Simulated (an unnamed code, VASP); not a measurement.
# Cross-check of TiS2 between VASP and the unnamed code, part 2 of 2

One calculation is typed for both programs; each brings its own data sets. How far apart do they land? Of the first pair: The structure shown is the start of the unnamed-code relaxation below; VASP solves that cell, so the two are compared at the walk's first step.

VASP 6.6.1 and the unnamed code.

So far: The structure; the unnamed code: relaxation, PBE; VASP: single point, PBE, start cell, pair 1.

### 3. VASP: single point, PBE, start cell, pair 1 (continued)

Level of this step: PBE, no spin polarisation; plane waves and PAW (Ti_sv, S) (VASP).

Numbers of over 12 decimals in the logs are rounded to 6 here.

Parts of OUTCAR (step 3):

```text
ion  position               nearest neighbor table
   1  0.000  0.000  0.320-   2 2.37   3 2.37   2 2.37   2 2.37   3 2.37   3 2.37
   2  0.333  0.667  0.367-   1 2.37   1 2.37   1 2.37
   3  0.667  0.333  0.272-   1 2.37   1 2.37   1 2.37

  LATTYP: Found a hexagonal cell.
 ALAT       =     3.3180000000
 C/A-ratio  =     8.8552359855

 Subroutine GETGRP returns: Found 12 space group operations
 (whereof  6 operations were pure point group operations)

The static configuration has the point symmetry C_3v.
 The point group associated with its full space group is D_3d.

 Found     12 irreducible k-points:

   k-points           NKPTS =     12   k-points in BZ     NKDIM =     12   number of bands    NBANDS=     18

   dimension x,y,z NGX =    24 NGY =   24 NGZ =  192
   dimension x,y,z NGXF=    48 NGYF=   48 NGZF=  384

   ENCUT  =  400.0 eV  29.40 Ry    5.42 a.u.   5.41  5.41 47.91*2*pi/ulx,y,z

   NELECT =      24.0000    total number of electrons

 k-points in reciprocal lattice and weights: Automatic mesh
   0.00000000  0.00000000  0.00000000       0.012
   0.11111111  0.00000000  0.00000000       0.074
   0.22222222  0.00000000  0.00000000       0.074
   0.33333333  0.00000000  0.00000000       0.074
   0.44444444  0.00000000  0.00000000       0.074
   0.11111111  0.11111111  0.00000000       0.074
   0.22222222  0.11111111  0.00000000       0.148
   0.33333333  0.11111111  0.00000000       0.148
   0.44444444  0.11111111  0.00000000       0.074
   0.22222222  0.22222222  0.00000000       0.074
   0.33333333  0.22222222  0.00000000       0.148
   0.33333333  0.33333333  0.00000000       0.025

 dipolmoment           0.000000      0.000000      0.000010 electrons x Angstroem

 average (electrostatic) potential at core
       1 -84.9535       2 -94.6056       3 -94.6056

 E-fermi :  -3.3511

 k-point     1 :       0.0000    0.0000    0.0000
  band No.  band energies     occupation
    ...
      6     -15.9493      2.00000
      7      -8.3120      2.00000
      8      -6.2910      2.00000
      9      -6.2910      2.00000
     10      -4.9499      2.00000
     11      -3.2472      0.01099
     12      -3.2472      0.01099
     13      -2.8855      0.00000
     14      -2.8855      0.00000
     15      -2.2327      0.00000
    ...

 k-point     2 :       0.1111    0.0000    0.0000
  band No.  band energies     occupation
    ...
      8      -6.7557      2.00000
      9      -6.2348      2.00000
     10      -4.5911      2.00000
     11      -4.4202      2.00000
     12      -3.9073      2.00000
     13      -2.6894      0.00000
     14      -2.2510      0.00000
     15      -1.9326      0.00000
     16       0.0769      0.00000
     17       0.4638      0.00000
    ...

 k-point     3 :       0.2222    0.0000    0.0000
  band No.  band energies     occupation
    ...
      8      -7.4045      2.00000
      9      -6.1383      2.00000
     10      -6.0785      2.00000
     11      -4.5130      2.00000
     12      -4.4224      2.00000
     13      -2.9141      0.00000
     14      -1.7656      0.00000
     15      -1.5530      0.00000
     16      -0.2669      0.00000
     17       0.3396      0.00000
    ...

  Total        2.7894240      2.7894234      2.4605817     -0.0000000     -0.0000000      0.0000000
  in kB       15.9538402     15.9538370     14.0730588     -0.0000000     -0.0000000      0.0000000
  external PRESSURE =      15.3269120 kB  Pullay stress =       0.0000000 kB

  energy-cutoff  :      400.00
  volume of cell :      280.13
      direct lattice vectors                 reciprocal lattice vectors
     3.318000000  0.000000000  0.000000000     0.301386377  0.174005524  0.000000000
    -1.659000000  2.873472000  0.000000000     0.000000000  0.348011047  0.000000000
     0.000000000  0.000000000 29.381673000     0.000000000  0.000000000  0.034034822

 POSITION                                       TOTAL-FORCE (eV/Angst)
 -----------------------------------------------------------------------------------
      0.00000      0.00000      9.39542         0.000000     -0.000000      0.000000
     -0.00000      1.91565     10.79084        -0.000000      0.000000      0.919863
      1.65900      0.95782      8.00000         0.000000     -0.000000     -0.919863
 -----------------------------------------------------------------------------------
    total drift:                                0.000000      0.000000      0.000274

  FREE ENERGIE OF THE ION-ELECTRON SYSTEM (eV)
  ---------------------------------------------------
  free  energy   TOTEN  =       -19.8439510747 eV

  energy  without entropy=      -19.8420286940  energy(sigma->0) =      -19.84298988

 vacuum level on the upper side and lower side of the slab         2.267         2.267

 total charge
# of ion       s       p       d       tot
------------------------------------------
    1        2.200   6.226   1.872  10.298
    2        1.357   2.403   0.000   3.760
    3        1.357   2.403   0.000   3.760
--------------------------------------------------
tot          4.914  11.032   1.872  17.818

[... 3 further parts left out ...]
```

This run has no spin polarisation, so a moment on Ti, if there is one, isn't seen.

### 4. Differences

Known differences besides the potentials themselves: the unnamed code cuts the interaction across the vacuum, VASP repeats the sheet with a dipole correction (LDIPOL); the cutoff is 420 eV in the unnamed code and 400 eV in VASP. Total energies have different zeros and are not compared.

Forces (eV/Å; atoms numbered as in POSCAR):

```
atom       unnamed x, y, z          VASP x, y, z
 Ti1   0.000, 0.000, 0.000   0.000, 0.000, 0.000
  S2   0.000, 0.000, 0.906   0.000, 0.000, 0.920
  S3  0.000, 0.000, -0.906  0.000, 0.000, -0.920
```

The forces differ by 6.4 meV/Å r.m.s., which is 1.5 % of the r.m.s. force of 0.434 eV/Å (both taken over all components). Where the cell holds vacuum, a pressure given here is an average over it and none of the material.

### 5. The unnamed code: relaxation, PBE

This run makes the geometry at which the two programs are then compared.

The structure compared here is the end of the unnamed-code relaxation.

This is the run of step 2 again, met here at its other cell.

### 6. VASP: single point, PBE, relaxed cell, pair 2

The same cell, functional, mesh and smearing now go to VASP, with its own data sets.

INCAR

```
SYSTEM = TiS2
PREC = Accurate
ENCUT = 400
EDIFF = 1E-06
NELM = 120
ISMEAR = -1
SIGMA = 0.02
LREAL = .FALSE.
ALGO = Normal
GGA = PE
NBANDS = 18
LASPH = .TRUE.
LORBIT = 11
LWAVE = .FALSE.
LCHARG = .FALSE.
ISIF = 2
LDIPOL = .TRUE.
IDIPOL = 3
DIPOL = 0.5 0.5 0.32
LVHAR = .TRUE.
GGA_COMPAT = .FALSE.
NELMDL = -8
```

POSCAR

```
TiS2
1.0
    3.4170168876      0.0000000000      0.0000000000
   -1.7085084438      2.9592234298      0.0000000000
    0.0000000000      0.0000000000     29.3816728673
Ti S
1 2
Direct
    0.0000000000      0.0000000000      0.3197713847
    0.3333333333      0.6666666667      0.3680292444
    0.6666666667      0.3333333333      0.2715135250
```

KPOINTS

```
Automatic mesh
0
Gamma
9 9 1
0 0 0
```

The projector-augmented-wave data sets are Ti_sv and S (PBE family, release 64).

Launch:

```console
$ mpirun -np 1 vasp_std
```

The program printed:

```text
[... set-up lines as in an earlier step ...]
 entering main loop
       N       E                     dE             d eps       ncg     rms          rms(c)
DAV:   1     0.160724985225E+03    0.16072E+03   -0.98317E+03   536   0.831E+02
DAV:   2     0.108448998947E+01   -0.15964E+03   -0.15677E+03   586   0.233E+02
DAV:   3    -0.229402558316E+02   -0.24025E+02   -0.23950E+02   746   0.829E+01
DAV:   4    -0.238178338974E+02   -0.87758E+00   -0.87615E+00   608   0.157E+01
[...]
DAV:  28    -0.199472069784E+02   -0.19652E-05   -0.15115E-07   348   0.206E-03    0.415E-04
DAV:  29    -0.199472081280E+02   -0.11495E-05   -0.24271E-08   296   0.888E-04    0.674E-04
DAV:  30    -0.199472086295E+02   -0.50150E-06   -0.17724E-08   314   0.516E-04
   1 F= -.19947209E+02 E0= -.19946574E+02  d E =-.127001E-02
```

OUTCAR, selected parts (step 6):

```text
  Total       -0.0800276     -0.0800276     -0.0535621      0.0000000      0.0000000      0.0000000
  in kB       -0.4315678     -0.4315678     -0.2888461      0.0000000      0.0000000      0.0000000
  external PRESSURE =      -0.3839939 kB  Pullay stress =       0.0000000 kB

 POSITION                                       TOTAL-FORCE (eV/Angst)
 -----------------------------------------------------------------------------------
      0.00000      0.00000      9.39542         0.000000      0.000000      0.000000
     -0.00000      1.97282     10.81331        -0.000000      0.000000      0.015397
      1.70851      0.98641      7.97752         0.000000     -0.000000     -0.015397
 -----------------------------------------------------------------------------------
    total drift:                                0.000000     -0.000000      0.000219

  FREE ENERGIE OF THE ION-ELECTRON SYSTEM (eV)
  ---------------------------------------------------
  free  energy   TOTEN  =       -19.9472086295 eV

  energy  without entropy=      -19.9459386236  energy(sigma->0) =      -19.94657363

[... 1 part as in an earlier step ...]

[... 2 further parts left out ...]
[key lines of the parts left out:]
E-fermi :  -3.5805
```

### 7. Comparison

The two programs side by side:

| quantity | unnamed code | VASP | difference |
| --- | --- | --- | --- |
| gap on the k mesh (eV) | 0.084 | 0.078 | +0.006 |

The largest component of a force difference here is 18 meV/Å. A gap on the mesh is an upper bound, since the band edges may lie between its points. Where the cell holds vacuum, a pressure given here is an average over it and none of the material.

### 8. Summary of results

| Property | Result |
| --- | --- |
| r.m.s. force difference (single point, PBE, start cell, pair 1) | 1.5 % of the r.m.s. force |
| difference in gap on the k mesh (single point, PBE, relaxed cell, pair 2) | 0.0061 eV |
| r.m.s. force difference (single point, PBE, relaxed cell, pair 2) | 8.3 meV/Å |

In words: The r.m.s. force difference is 8.3 meV/Å (single point, PBE, relaxed cell, pair 2), within the 12 meV/Å picked in this series as the mark of a large difference. Such differences can come from data sets, numerical settings and the points named under the comparisons, not from the functional's error against experiment.

[Lines on the potential files, build, host, timing and source positions are cut from VASP's logs without a mark.]

[Logs are printed without paths, hosts, clocks, repeated set-up lines and the standing remarks that a program may print on its own settings, such as how far it seeks lower states.]

[Hosts, paths, dates, database ids (printed as entryN), source tags and the programs' standing remarks are cut or masked in the printed files.]

[VASP runs that did not converge can be left out without a line of their own.]
